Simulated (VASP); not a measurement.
# AcN (F-43m) in VASP: settings compared

Aim: see how the results for AcN move with the level of theory and the settings. Levels: PBE, PBEsol, LDA. Tasks: single point.

Everything below comes from runs of VASP 6.6.1. Logs are shortened: lines on timing, memory, paths and dates and some standing lists are left out, and cuts for length are marked.

**1. The cell of the first run**

It takes space group F-43m (No. 216, cubic). The conventional cell has a = 5.802 Å, b = 5.802 Å, c = 5.802 Å, α = 90.00°, β = 90.00°, γ = 90.00°. Ac (site symmetry -43m) has 4 N at 2.51 Å within 3.3 Å. Within 3.3 Å of N (site symmetry -43m) lie 4 Ac at 2.51 Å.

**2. Single point, PBE (24.41 Å³/atom)**

Contents of INCAR:

```
  ALGO = Normal
  EDIFF = 1E-6
  ENCUT = 600
  GGA = PE
  GGA_COMPAT = False
  ISIF = 2
  ISMEAR = 0
  LASPH = True
  LCHARG = False
  LMAXMIX = 6
  LREAL = False
  LWAVE = False
  NBANDS = 15
  NELM = 200
  PREC = Accurate
  SIGMA = 0.05
```

Contents of KPOINTS:

```
k-points
0
Gamma
  10 10 10
```

Contents of POSCAR:

```
AcN
1.0
    0.0000000000      2.9010239608      2.9010239608
    2.9010239608      0.0000000000      2.9010239608
    2.9010239608      2.9010239608      0.0000000000
Ac N
1 1
Direct
    0.0000000000      0.0000000000      0.0000000000
    0.2500000000      0.2500000000      0.2500000000
```

Potentials or basis: VASP PAW PBE potentials, release 64 (Ac, N).

Started as:

```console
cat potpaw_PBE.64/Ac/POTCAR potpaw_PBE.64/N/POTCAR > POTCAR
mpirun -np 1 vasp_std > vasp.out
```

OUTCAR:

```text
EDIFF = 1E-6
   ENCUT = 600
   GGA = PE
   ISIF = 2
   ISMEAR = 0
   LASPH = True
   LREAL = False
   NELM = 200
   PREC = Accurate

 ion  position               nearest neighbor table
   1  0.000  0.000  0.000-   2 2.51   2 2.51   2 2.51   2 2.51
   2  0.250  0.250  0.250-   1 2.51   1 2.51   1 2.51   1 2.51

  LATTYP: Found a face centered cubic cell.
 ALAT       =     5.8020479216

  Lattice vectors:

 A1 = (   0.0000000000,   2.9010239608,   2.9010239608)
 A2 = (   2.9010239608,   0.0000000000,   2.9010239608)
 A3 = (   2.9010239608,   2.9010239608,   0.0000000000)

Analysis of symmetry for initial positions (statically):
=====================================================================
 Subroutine PRICEL returns:
 Original cell was already a primitive cell.

 Routine SETGRP: Setting up the symmetry group for a
 face centered cubic supercell.

 Subroutine GETGRP returns: Found 24 space group operations
 (whereof 24 operations were pure point group operations)
 out of a pool of 48 trial point group operations.

The static configuration has the point symmetry T_d .

Analysis of symmetry for dynamics (positions and initial velocities):
=====================================================================
 Subroutine PRICEL returns:
 Original cell was already a primitive cell.

 Routine SETGRP: Setting up the symmetry group for a
 face centered cubic supercell.

 Subroutine GETGRP returns: Found 24 space group operations
 (whereof 24 operations were pure point group operations)
 out of a pool of 48 trial point group operations.

The dynamic configuration has the point symmetry T_d .

 Subroutine INISYM returns: Found 24 space group operations
 (whereof 24 operations are pure point group operations),
 and found     1 'primitive' translations

----------------------------------------------------------------------------------------

                                     Primitive cell

  volume of cell :      48.8297

  direct lattice vectors                    reciprocal lattice vectors
     0.000000000  2.901023961  2.901023961    -0.172352937  0.172352937  0.172352937
     2.901023961  0.000000000  2.901023961     0.172352937 -0.172352937  0.172352937
     2.901023961  2.901023961  0.000000000     0.172352937  0.172352937 -0.172352937

  length of vectors
     4.102667430  4.102667430  4.102667430     0.298524044  0.298524044  0.298524044

  position of ions in fractional coordinates (direct lattice)
     0.000000000  0.000000000  0.000000000
     0.250000000  0.250000000  0.250000000

  ion indices of the primitive-cell ions
   primitive index   ion index
                 1           1
                 2           2

----------------------------------------------------------------------------------------

 KPOINTS: k-points

Automatic generation of k-mesh.
 Grid dimensions read from file:
 generate k-points for:   10   10   10

 Generating k-lattice:

  Cartesian coordinates                     Fractional coordinates (reciprocal lattice)
    -0.017235294  0.017235294  0.017235294     0.100000000  0.000000000  0.000000000
     0.017235294 -0.017235294  0.017235294     0.000000000  0.100000000  0.000000000
     0.017235294  0.017235294 -0.017235294     0.000000000  0.000000000  0.100000000

  Length of vectors
     0.029852404  0.029852404  0.029852404

  Shift w.r.t. Gamma in fractional coordinates (k-lattice)
     0.000000000  0.000000000  0.000000000

 Subroutine IBZKPT returns following result:
 ===========================================

 Found     47 irreducible k-points:

 Following reciprocal coordinates:
            Coordinates               Weight
  0.000000  0.000000  0.000000      1.000000
  0.100000  0.000000  0.000000      8.000000
  0.200000  0.000000  0.000000      8.000000
  0.300000  0.000000  0.000000      8.000000
  0.400000  0.000000  0.000000      8.000000
  0.500000  0.000000  0.000000      4.000000
[... 16 lines left out ...]
  0.300000  0.300000  0.000000      6.000000
  0.400000  0.300000  0.000000     24.000000
 [... further k-points ...]
   k-points           NKPTS =     47   k-points in BZ     NKDIM =     47   number of bands    NBANDS=     15
   number of dos      NEDOS =    301   number of ions     NIONS =      2
   total plane-waves  NPLWV =  46656
   dimension x,y,z NGX =    36 NGY =   36 NGZ =   36
   dimension x,y,z NGXF=    72 NGYF=   72 NGZF=   72
   ions per type =               1   1
   NGX,Y,Z   is equivalent  to a cutoff of  14.59, 14.59, 14.59 a.u.
   NGXF,Y,Z  is equivalent  to a cutoff of  29.18, 29.18, 29.18 a.u.
 SYSTEM =  unknown system
   PREC   = accura    normal or accurate (medium, high low for compatibility)
   ISTART =      0    job   : 0-new  1-cont  2-samecut
   ICHARG =      2    charge: 1-file 2-atom 10-const
   ISPIN  =      1    spin polarized calculation?
   LNONCOLLINEAR =      F non collinear calculations
   LSORBIT =      F    spin-orbit coupling
   LASPH  =      T    aspherical Exc in radial PAW
   ENCUT  =  600.0 eV  44.10 Ry    6.64 a.u.   8.19  8.19  8.19*2*pi/ulx,y,z
   NELM   =    200;   NELMIN=  2; NELMDL= -5     # of ELM steps
   EDIFF  = 0.1E-05   stopping-criterion for ELM
   LREAL  =      F    real-space projection
   EDIFFG = 0.1E-04   stopping-criterion for IOM
   NSW    =      0    number of steps for IOM
   IBRION =     -1    ionic relax: 0-MD 1-quasi-New 2-CG
   NFREE  =      0    steps in history (QN), initial steepest desc. (CG)
   ISIF   =      2    stress and relaxation
   ISYM   =      2    0-nonsym 1-usesym 2-fastsym
   POTIM  = 0.5000    time-step for ionic-motion
   TEBEG  =    0.0;   TEEND  =   0.0 temperature during run
   PSTRESS=    0.0 pullay stress
   NELECT =      16.0000    total number of electrons
   NUPDOWN=      -1.0000    fix difference up-down
   EMIN   =  10.00;   EMAX   =-10.00  energy-range for DOS
   EFERMI =   0.00;   METHOD = LEGACY
   ISMEAR =     0;   SIGMA  =   0.05  broadening in eV -4-tet -1-fermi 0-gaus
   EFERMI_NEDOS =   21; number of points for ismear=-14 and -15
   IALGO  =     38    algorithm
   IMIX   =      4    mixing-type and parameters
     AMIX     =   0.40;   BMIX     =  1.00
     AMIX_MAG =   1.60;   BMIX_MAG =  1.00
  volume/ion in A,a.u.               =      24.41       164.76
  Fermi-wavevector in a.u.,A,eV,Ry     =   1.128635  2.132811 17.331332  1.273817
  Thomas-Fermi vector in A             =   2.265326
   LORBIT       =      0    0 simple, 1 ext, 2 COOP (PROOUT), +10 PAW based schemes
   GGA     = PE    functional components
   LHFCALC =     F    Hartree Fock is set to
   AEXX    =    0.0000 exact exchange contribution
   IVDW    =     0    specifies the selected vdW correction
   LEPSILON=     F    determine dielectric tensor
   LRPA    =     F    only Hartree local field effects (RPA)
 non-spin polarized calculation
 Gauss-broadening in eV      SIGMA  =   0.05
  energy-cutoff  :      600.00
  volume of cell :       48.83
 maximum number of plane-waves:      1660
 NGX is ok and might be reduce to    36
   NGX = 17   NGY = 17   NGZ = 17

 number of electron      16.0000001 magnetization

 Free energy of the ion-electron system (eV)
  ---------------------------------------------------
  ext. energy  EPLUGINS =         0.00000000
  ---------------------------------------------------
  free energy    TOTEN  =       -14.49517680 eV

  energy without entropy =      -14.49517463  energy(sigma->0) =      -14.49517571

 E-fermi :   5.2417     XC(G=0):  -9.6431

 val. band max:        5.1302878714   @ k =   0.5000   0.5000   0.0000
 cond. band min:       5.3331798115   @ k =   0.0000   0.0000   0.0000
 fundamental gap:      0.2028919401
 Fermi energy:         5.2417496420

 k-point     1 :       0.0000    0.0000    0.0000
  band No.  band energies     occupation
      1     -28.2867      2.00000
      2      -7.7477      2.00000
      3      -7.7477      2.00000
      4      -7.7477      2.00000
      5      -6.7796      2.00000
      6       3.1756      2.00000
      7       3.1756      2.00000
      8       3.1756      2.00000
      9       5.3332      0.00971
     10      10.4552      0.00000
     11      10.4552      0.00000
     12      10.4552      0.00000
     13      10.4959      0.00000
     14      10.4959      0.00000
     15      13.2638      0.00000

 k-point     2 :       0.1000    0.0000    0.0000
  band No.  band energies     occupation
      1     -28.2786      2.00000
      2      -8.2083      2.00000
      3      -7.7682      2.00000
      4      -7.7682      2.00000
      5      -6.3606      2.00000
      6       3.0770      2.00000
      7       3.2425      2.00000
      8       3.2425      2.00000
      9       5.7816      0.00000
     10       9.8584      0.00000
     11       9.8584      0.00000
     12      10.2968      0.00000
     13      11.1930      0.00000
     14      11.1930      0.00000
     15      13.2064      0.00000

 k-point     3 :       0.2000    0.0000    0.0000
  band No.  band energies     occupation
      1     -28.2572      2.00000
      2      -8.8910      2.00000
      3      -7.8212      2.00000
      4      -7.8212      2.00000
      5      -5.8065      2.00000
      6       3.0987      2.00000
      7       3.4082      2.00000
      8       3.4082      2.00000
      9       6.6823      0.00000
     10       9.4850      0.00000
     11       9.4850      0.00000
     12      10.0444      0.00000
     13      11.8471      0.00000
     14      11.8471      0.00000
     15      13.1011      0.00000
[... 343 lines left out ...]
 k-point    23 :       0.3000    0.3000    0.0000
  band No.  band energies     occupation
      1     -28.2119      2.00000
      2      -9.6025      2.00000
      3      -8.1059      2.00000
      4      -8.1059      2.00000
      5      -5.0150      2.00000
      6       2.4714      2.00000
      7       4.3539      2.00000
      8       4.3539      2.00000
      9       7.2018      0.00000
     10       8.4787      0.00000
     11      11.0898      0.00000
     12      11.6070      0.00000
     13      11.6070      0.00000
     14      12.3369      0.00000
     15      12.8211      0.00000

 k-point    24 :       0.4000    0.3000    0.0000
  band No.  band energies     occupation
      1     -28.1946      2.00000
      2      -9.8222      2.00000
      3      -8.2310      2.00000
      4      -8.1637      2.00000
      5      -4.8101      2.00000
      6       2.5592      2.00000
      7       4.5784      2.00000
      8       4.5881      2.00000
      9       7.2505      0.00000
     10       8.7331      0.00000
     11      11.0453      0.00000
     12      11.5671      0.00000
     13      11.8960      0.00000
     14      12.4700      0.00000
     15      12.5627      0.00000

 [... further k-points ...]
[... 5 lines left out ...]
  --------------------------------------------------------------------------------------
  -------------------------------------------------------------------------------------
  Total        0.4349061      0.4349061      0.4349061      0.0000000     -0.0000000      0.0000000
  in kB       14.2699384     14.2699384     14.2699384      0.0000000     -0.0000000      0.0000000
  external PRESSURE =      14.2699384 kB  Pullay stress =       0.0000000 kB

 VOLUME and BASIS-vectors are now :
 -----------------------------------------------------------------------------
  energy-cutoff  :      600.00
  volume of cell :       48.83
      direct lattice vectors                 reciprocal lattice vectors
     0.000000000  2.901023961  2.901023961    -0.172352937  0.172352937  0.172352937
     2.901023961  0.000000000  2.901023961     0.172352937 -0.172352937  0.172352937
     2.901023961  2.901023961  0.000000000     0.172352937  0.172352937 -0.172352937

 POSITION                                       TOTAL-FORCE (eV/Angst)
 -----------------------------------------------------------------------------------
      0.00000      0.00000      0.00000         0.000000     -0.000000      0.000000
      1.45051      1.45051      1.45051        -0.000000      0.000000     -0.000000
 -----------------------------------------------------------------------------------
    total drift:                               -0.000000     -0.000000     -0.000000

  FREE ENERGIE OF THE ION-ELECTRON SYSTEM (eV)
  ---------------------------------------------------
  free  energy   TOTEN  =       -14.4951768001 eV

  energy  without entropy=      -14.4951746284  energy(sigma->0) =      -14.49517571
```

Run time: 1.8 min. Hardware: 1 thread of Intel Xeon 8259CL, shared host; peak memory 0.24 GiB.

What came out:

```yaml
Free_energy: -14.4952 eV
Pressure: 1.4 GPa
Band_gap_on_the_k_mesh: 0.20 eV (least direct gap 2.16 eV)
```

Levels at points of the mesh, in eV from the valence-band top:
| k point | band 5 | band 6 | band 7 | band 8 | band 9 | band 10 | band 11 | band 12 |
| --- | --- | --- | --- | --- | --- | --- | --- | --- |
| (0.00, 0.00, 0.00) | -11.91 | -1.95 | -1.95 | -1.95 | 0.20 | 5.32 | 5.32 | 5.32 |
| (0.50, 0.00, 0.00) | -10.32 | -1.38 | -1.38 | -0.73 | 2.40 | 4.42 | 4.73 | 4.73 |
| (0.50, 0.50, 0.00) | -9.78 | -2.74 | 0.00 | 0.00 | 2.22 | 3.49 | 6.43 | 6.52 |

Caveat: spin-orbit coupling is left out, which moves the levels of the heavy elements. A k mesh can miss the band edges.

(Part 1 of 2 ends here.)
